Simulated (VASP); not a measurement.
# LaP (Fm-3m) in VASP: notebook

One crystal, LaP, is run at these levels: PBEsol; tasks: single point.

Program: VASP 6.6.1. These are calculated values, not measurements. Logs are shortened: lines on timing, memory, paths and dates and some standing lists are left out, and cuts for length are marked.

**1. The structure**

It takes space group Fm-3m (No. 225, cubic). Conventional cell: a = 5.979 Å, b = 5.979 Å, c = 5.979 Å, α = 90.00°, β = 90.00°, γ = 90.00°. Around La (site symmetry m-3m) lie 6 P at 2.99 Å. Around P (site symmetry m-3m) lie 6 La at 2.99 Å.

The cell comes from a database or a generator and needn't be the stable form of this composition.

**2. Single point, PBEsol**

Input file INCAR:

```
PREC = Accurate ; ENCUT = 520
EDIFF = 1E-6 ; ISMEAR = 0
SIGMA = 0.05 ; LREAL = False
LASPH = True ; NELM = 80
ALGO = Normal ; ISIF = 2
LWAVE = False ; LCHARG = False
GGA = PS ; NBANDS = 15
```

Input file KPOINTS:

```
Automatic mesh
0
Gamma
  10 10 10
```

Input file POSCAR:

```
LaP
1.0
    0.0000000000      2.9893118934      2.9893118934
    2.9893118934      0.0000000000      2.9893118934
    2.9893118934      2.9893118934      0.0000000000
La P
1 1
Direct
    0.5000000000      0.5000000000      0.5000000000
    0.0000000000      0.0000000000      0.0000000000
```

Potentials or basis: VASP PAW PBE potentials, release 64 (La, P).

Command:

```bash
cat potpaw_PBE.64/La/POTCAR potpaw_PBE.64/P/POTCAR > POTCAR
mpirun -np 1 vasp_std > vasp.out
```

OUTCAR:

```text
PREC = Accurate
   ENCUT = 520
   EDIFF = 1E-6
   ISMEAR = 0
   LREAL = False
   LASPH = True
   NELM = 80
   ISIF = 2
   GGA = PS

 ion  position               nearest neighbor table
   1  0.500  0.500  0.500-   2 2.99   2 2.99   2 2.99   2 2.99   2 2.99   2 2.99
   2  0.000  0.000  0.000-   1 2.99   1 2.99   1 2.99   1 2.99   1 2.99   1 2.99

  LATTYP: Found a face centered cubic cell.
 ALAT       =     5.9786237868

  Lattice vectors:

 A1 = (   0.0000000000,   2.9893118934,   2.9893118934)
 A2 = (   2.9893118934,   0.0000000000,   2.9893118934)
 A3 = (   2.9893118934,   2.9893118934,   0.0000000000)

Analysis of symmetry for initial positions (statically):
=====================================================================
 Subroutine PRICEL returns:
 Original cell was already a primitive cell.

 Routine SETGRP: Setting up the symmetry group for a
 face centered cubic supercell.

 Subroutine GETGRP returns: Found 48 space group operations
 (whereof 48 operations were pure point group operations)
 out of a pool of 48 trial point group operations.

The static configuration has the point symmetry O_h .

Analysis of symmetry for dynamics (positions and initial velocities):
=====================================================================
 Subroutine PRICEL returns:
 Original cell was already a primitive cell.

 Routine SETGRP: Setting up the symmetry group for a
 face centered cubic supercell.

 Subroutine GETGRP returns: Found 48 space group operations
 (whereof 48 operations were pure point group operations)
 out of a pool of 48 trial point group operations.

The dynamic configuration has the point symmetry O_h .

 Subroutine INISYM returns: Found 48 space group operations
 (whereof 48 operations are pure point group operations),
 and found     1 'primitive' translations

----------------------------------------------------------------------------------------

                                     Primitive cell

  volume of cell :      53.4249

  direct lattice vectors                    reciprocal lattice vectors
     0.000000000  2.989311893  2.989311893    -0.167262573  0.167262573  0.167262573
     2.989311893  0.000000000  2.989311893     0.167262573 -0.167262573  0.167262573
     2.989311893  2.989311893  0.000000000     0.167262573  0.167262573 -0.167262573

  length of vectors
     4.227525422  4.227525422  4.227525422     0.289707275  0.289707275  0.289707275

  position of ions in fractional coordinates (direct lattice)
     0.500000000  0.500000000  0.500000000
     0.000000000  0.000000000  0.000000000

  ion indices of the primitive-cell ions
   primitive index   ion index
                 1           1
                 2           2

----------------------------------------------------------------------------------------

 KPOINTS: Automatic mesh

Automatic generation of k-mesh.
 Grid dimensions read from file:
 generate k-points for:   10   10   10

 Generating k-lattice:

  Cartesian coordinates                     Fractional coordinates (reciprocal lattice)
    -0.016726257  0.016726257  0.016726257     0.100000000  0.000000000  0.000000000
     0.016726257 -0.016726257  0.016726257     0.000000000  0.100000000  0.000000000
     0.016726257  0.016726257 -0.016726257     0.000000000  0.000000000  0.100000000

  Length of vectors
     0.028970728  0.028970728  0.028970728

  Shift w.r.t. Gamma in fractional coordinates (k-lattice)
     0.000000000  0.000000000  0.000000000

 Subroutine IBZKPT returns following result:
 ===========================================

 Found     47 irreducible k-points:

 Following reciprocal coordinates:
            Coordinates               Weight
  0.000000  0.000000  0.000000      1.000000
  0.100000  0.000000  0.000000      8.000000
  0.200000  0.000000  0.000000      8.000000
  0.300000  0.000000  0.000000      8.000000
  0.400000  0.000000  0.000000      8.000000
  0.500000  0.000000  0.000000      4.000000
[... 16 lines left out ...]
  0.300000  0.300000  0.000000      6.000000
  0.400000  0.300000  0.000000     24.000000
 [... further k-points ...]
   k-points           NKPTS =     47   k-points in BZ     NKDIM =     47   number of bands    NBANDS=     15
   number of dos      NEDOS =    301   number of ions     NIONS =      2
   total plane-waves  NPLWV =  32768
   dimension x,y,z NGX =    32 NGY =   32 NGZ =   32
   dimension x,y,z NGXF=    64 NGYF=   64 NGZF=   64
   ions per type =               1   1
   NGX,Y,Z   is equivalent  to a cutoff of  12.58, 12.58, 12.58 a.u.
   NGXF,Y,Z  is equivalent  to a cutoff of  25.17, 25.17, 25.17 a.u.
 SYSTEM =  unknown system
   PREC   = accura    normal or accurate (medium, high low for compatibility)
   ISTART =      0    job   : 0-new  1-cont  2-samecut
   ICHARG =      2    charge: 1-file 2-atom 10-const
   ISPIN  =      1    spin polarized calculation?
   LNONCOLLINEAR =      F non collinear calculations
   LSORBIT =      F    spin-orbit coupling
   LASPH  =      T    aspherical Exc in radial PAW
   ENCUT  =  520.0 eV  38.22 Ry    6.18 a.u.   7.86  7.86  7.86*2*pi/ulx,y,z
   NELM   =     80;   NELMIN=  2; NELMDL= -5     # of ELM steps
   EDIFF  = 0.1E-05   stopping-criterion for ELM
   LREAL  =      F    real-space projection
   EDIFFG = 0.1E-04   stopping-criterion for IOM
   NSW    =      0    number of steps for IOM
   IBRION =     -1    ionic relax: 0-MD 1-quasi-New 2-CG
   NFREE  =      0    steps in history (QN), initial steepest desc. (CG)
   ISIF   =      2    stress and relaxation
   ISYM   =      2    0-nonsym 1-usesym 2-fastsym
   POTIM  = 0.5000    time-step for ionic-motion
   TEBEG  =    0.0;   TEEND  =   0.0 temperature during run
   PSTRESS=    0.0 pullay stress
   NELECT =      16.0000    total number of electrons
   NUPDOWN=      -1.0000    fix difference up-down
   EMIN   =  10.00;   EMAX   =-10.00  energy-range for DOS
   EFERMI =   0.00;   METHOD = LEGACY
   ISMEAR =     0;   SIGMA  =   0.05  broadening in eV -4-tet -1-fermi 0-gaus
   EFERMI_NEDOS =   21; number of points for ismear=-14 and -15
   IALGO  =     38    algorithm
   IMIX   =      4    mixing-type and parameters
     AMIX     =   0.40;   BMIX     =  1.00
     AMIX_MAG =   1.60;   BMIX_MAG =  1.00
  volume/ion in A,a.u.               =      26.71       180.26
  Fermi-wavevector in a.u.,A,eV,Ry     =   1.095301  2.069819 16.322704  1.199685
  Thomas-Fermi vector in A             =   2.231622
   LORBIT       =      0    0 simple, 1 ext, 2 COOP (PROOUT), +10 PAW based schemes
   GGA     = PS    functional components
   LHFCALC =     F    Hartree Fock is set to
   AEXX    =    0.0000 exact exchange contribution
   IVDW    =     0    specifies the selected vdW correction
   LEPSILON=     F    determine dielectric tensor
   LRPA    =     F    only Hartree local field effects (RPA)
 non-spin polarized calculation
 Gauss-broadening in eV      SIGMA  =   0.05
  energy-cutoff  :      520.00
  volume of cell :       53.42
 maximum number of plane-waves:      1459
   NGX = 15   NGY = 15   NGZ = 15

 number of electron      16.0000000 magnetization

 Free energy of the ion-electron system (eV)
  ---------------------------------------------------
  ext. energy  EPLUGINS =         0.00000000
  ---------------------------------------------------
  free energy    TOTEN  =       -14.22695168 eV

  energy without entropy =      -14.22650587  energy(sigma->0) =      -14.22672877

 E-fermi :   6.5351     XC(G=0):  -9.9500

 val. band max:        6.5290977342   @ k =   0.1000   0.1000   0.0000
 cond. band min:       6.6846985392   @ k =   0.0000   0.0000   0.0000
 fundamental gap:      0.1556008049
 Fermi energy:         6.5350724804

 k-point     1 :       0.0000    0.0000    0.0000
  band No.  band energies     occupation
      1     -25.0604      2.00000
      2      -8.5816      2.00000
      3      -8.5816      2.00000
      4      -8.5816      2.00000
      5      -2.6392      2.00000
      6       6.6847      0.00002
      7       6.6847      0.00002
      8       6.6847      0.00002
      9       8.3038      0.00000
     10       8.3038      0.00000
     11       8.3038      0.00000
     12       9.2081      0.00000
     13       9.2081      0.00000
     14       9.3607      0.00000
     15       9.9933      0.00000

 k-point     2 :       0.1000    0.0000    0.0000
  band No.  band energies     occupation
      1     -25.0552      2.00000
      2      -8.6662      2.00000
      3      -8.5871      2.00000
      4      -8.5871      2.00000
      5      -2.4923      2.00000
      6       6.1983      2.00000
      7       6.3693      2.00000
      8       6.3693      2.00000
      9       8.3248      0.00000
     10       8.4540      0.00000
     11       8.4540      0.00000
     12       9.4354      0.00000
     13       9.4354      0.00000
     14       9.5102      0.00000
     15       9.9946      0.00000

 k-point     3 :       0.2000    0.0000    0.0000
  band No.  band energies     occupation
      1     -25.0414      2.00000
      2      -8.8742      2.00000
      3      -8.6013      2.00000
      4      -8.6013      2.00000
      5      -2.1095      2.00000
      6       5.2561      2.00000
      7       5.7901      2.00000
      8       5.7901      2.00000
      9       8.3998      0.00000
     10       8.8158      0.00000
     11       8.8158      0.00000
     12       9.6898      0.00000
     13       9.6898      0.00000
     14       9.7353      0.00000
     15       9.9982      0.00000
[... 343 lines left out ...]
 k-point    23 :       0.3000    0.3000    0.0000
  band No.  band energies     occupation
      1     -25.0128      2.00000
      2      -9.0108      2.00000
      3      -8.7263      2.00000
      4      -8.7263      2.00000
      5      -1.9883      2.00000
      6       4.5949      2.00000
      7       6.3435      2.00000
      8       6.3435      2.00000
      9       6.8289      0.00000
     10       9.5635      0.00000
     11       9.6498      0.00000
     12       9.6498      0.00000
     13       9.6895      0.00000
     14       9.8495      0.00000
     15      10.2220      0.00000

 k-point    24 :       0.4000    0.3000    0.0000
  band No.  band energies     occupation
      1     -25.0019      2.00000
      2      -9.0831      2.00000
      3      -8.7703      2.00000
      4      -8.7485      2.00000
      5      -1.9742      2.00000
      6       4.8081      2.00000
      7       5.9330      2.00000
      8       6.1822      2.00000
      9       7.0698      0.00000
     10       9.6301      0.00000
     11       9.6754      0.00000
     12       9.7278      0.00000
     13       9.7365      0.00000
     14       9.8876      0.00000
     15      10.0853      0.00000

 [... further k-points ...]

------------------------ aborting loop because EDIFF is reached ----------------------------------------

  FORCE on cell =-STRESS in cart. coord.  units (eV):
  Direction    XX          YY          ZZ          XY          YZ          ZX
  --------------------------------------------------------------------------------------
  -------------------------------------------------------------------------------------
  Total       -0.0236281     -0.0236281     -0.0236281      0.0000000      0.0000000     -0.0000000
  in kB       -0.7085917     -0.7085917     -0.7085917      0.0000000      0.0000000     -0.0000000
  external PRESSURE =      -0.7085917 kB  Pullay stress =       0.0000000 kB

 VOLUME and BASIS-vectors are now :
 -----------------------------------------------------------------------------
  energy-cutoff  :      520.00
  volume of cell :       53.42
      direct lattice vectors                 reciprocal lattice vectors
     0.000000000  2.989311893  2.989311893    -0.167262573  0.167262573  0.167262573
     2.989311893  0.000000000  2.989311893     0.167262573 -0.167262573  0.167262573
     2.989311893  2.989311893  0.000000000     0.167262573  0.167262573 -0.167262573

 POSITION                                       TOTAL-FORCE (eV/Angst)
 -----------------------------------------------------------------------------------
      2.98931      2.98931      2.98931         0.000000      0.000000      0.000000
      0.00000      0.00000      0.00000        -0.000000     -0.000000     -0.000000
 -----------------------------------------------------------------------------------
    total drift:                                0.000000     -0.000000      0.000000

  FREE ENERGIE OF THE ION-ELECTRON SYSTEM (eV)
  ---------------------------------------------------
  free  energy   TOTEN  =       -14.2269516775 eV

  energy  without entropy=      -14.2265058663  energy(sigma->0) =      -14.22672877
```

Run time: 32 s. Hardware: 1 thread of Intel Xeon Platinum 8488C (Sapphire Rapids), shared host; peak memory 0.2 GiB.

What came out:

* Free energy: -14.2270 eV
* Pressure: -0.1 GPa
* Band gap on the k mesh: none (metal or under the smearing width)

Levels at points of the mesh, in eV from the Fermi level:
```
           k point  band 4  band 5  band 6  band 7  band 8  band 9  band 10  band 11  band 12  band 13
(0.00, 0.00, 0.00)  -15.12   -9.17    0.15    0.15    0.15    1.77     1.77     1.77     2.67     2.67
(0.50, 0.00, 0.00)  -15.17   -7.58   -3.11   -1.69   -1.69    2.63     2.98     2.98     3.30     3.30
(0.50, 0.50, 0.00)  -15.34   -8.80   -0.83   -0.18   -0.05   -0.05     3.15     3.18     3.27     3.27
```

Caveat: the PAW data sets were made with another functional, which shifts forces and pressure a little. Spin-orbit coupling is left out, which matters for the levels of La.

**3. Single point, PBEsol**

This run uses another cell than the first one, of 27.61 Å³/atom, 1.034 times its volume.

Input file INCAR:

```
ALGO = Normal
EDIFF = 1E-7
ENCUT = 520
GGA = PS
ISIF = 2
ISMEAR = 0
LASPH = T
LCHARG = F
LREAL = F
LWAVE = F
NBANDS = 15
NELM = 100
PREC = Accurate
SIGMA = 0.05
```

Input file KPOINTS:

```
k-points
0
Gamma
  10 10 10
```

Input file POSCAR:

```
LaP
1.0
    0.0000000000      3.0225071548      3.0225071548
    3.0225071548      0.0000000000      3.0225071548
    3.0225071548      3.0225071548      0.0000000000
La P
1 1
Direct
    0.5000000000      0.5000000000      0.5000000000
    0.0000000000      0.0000000000      0.0000000000
```

Potentials or basis: VASP PAW PBE potentials, release 64 (La, P).

Command:

```bash
cat potpaw_PBE.64/La/POTCAR potpaw_PBE.64/P/POTCAR > POTCAR
mpirun -np 1 vasp_std > vasp.out
```

Wall time 29 s (1 thread of Intel Xeon Platinum 8488C (Sapphire Rapids), shared host); peak memory 0.2 GiB.

The run converged. Its results:

| Property | Result |
| --- | --- |
| Free energy | -14.2126 eV |
| Pressure | -2.5 GPa |
| Band gap on the k mesh | none (metal or under the smearing width) |

Levels at points of the mesh, in eV from the Fermi level:
```
           k point  band 4  band 5  band 6  band 7  band 8  band 9  band 10  band 11  band 12  band 13
(0.00, 0.00, 0.00)  -15.26   -9.12    0.13    0.13    0.13    1.76     1.76     1.76     2.62     2.62
(0.50, 0.00, 0.00)  -15.31   -7.65   -3.05   -1.64   -1.64    2.53     2.85     2.85     3.14     3.14
(0.50, 0.50, 0.00)  -15.45   -8.73   -0.91   -0.12   -0.10   -0.10     2.99     3.03     3.11     3.11
```

Caveat: the PAW data sets were made with another functional, which shifts forces and pressure a little.

**4. Single point, PBEsol**

Input file INCAR:

```
  ALGO = Normal
  EDIFF = 1E-6
  ENCUT = 520
  GGA = PS
  ISIF = 2
  ISMEAR = 0
  LASPH = T
  LCHARG = F
  LREAL = F
  LWAVE = F
  NBANDS = 15
  NELM = 80
  PREC = Accurate
  SIGMA = 0.05
```

KPOINTS is that of step 3.

Input file POSCAR:

```
LaP
1.0
    0.0000000000      2.9893118934      2.9893118934
    2.9893118934      0.0000000000      2.9893118934
    2.9893118934      2.9893118934      0.0000000000
La P
1 1
Direct
    0.5000000000      0.5000000000      0.5000000000
    0.0000000000      0.0000000000      0.0000000000
```

Command:

```bash
cat potpaw_PBE.64/La/POTCAR potpaw_PBE.64/P/POTCAR > POTCAR
mpirun -np 1 vasp_std > vasp.out
```

Wall time 26 s (1 thread of Intel Xeon Platinum 8488C (Sapphire Rapids), shared host); peak memory 0.2 GiB.

The run converged. Its results:

```
Free energy            : -14.2270 eV
Pressure               : -0.1 GPa
Band gap on the k mesh : none (metal or under the smearing width)
```

Levels at points of the mesh, in eV from the Fermi level:
```tsv
k point	band 6	band 7	band 8	band 9	band 10	band 11
(0.00, 0.00, 0.00)	0.15	0.15	0.15	1.77	1.77	1.77
(0.50, 0.00, 0.00)	-3.11	-1.69	-1.69	2.63	2.98	2.98
(0.50, 0.50, 0.00)	-0.83	-0.18	-0.05	-0.05	3.15	3.18
```

Caveat: the PAW data sets were made with another functional, which shifts forces and pressure a little. The run has no spin-orbit coupling, so splittings on La are missing.
